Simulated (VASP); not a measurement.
Calculation: revPBE GGA, VASP's PBE PAW potentials (set 64) (plane waves; VASP). For the first row: Settings: 520 eV cut-off, 18×18×10 Γ-centred mesh, first-order Methfessel-Paxton smearing of 0.10 eV, potentials Be.

```csv
system,energy (eV/atom)
Be (hcp),-3.5551
Be atom,-0.0877
```

The atom is in a large box without symmetry, in its closed-shell singlet ground state; no zero-point energy is added.

The cohesive energy is the energy of the free atom less that of the crystal per atom: -0.0877 − (-3.5551) = 3.467 eV/atom. Measured: 3.320 eV/atom at 0 K (as given by Kittel, Introduction to Solid State Physics (2005); 0 K, 1 atm; zero-point vibration energy not added).

The crystal is elemental Be in the hcp structure.
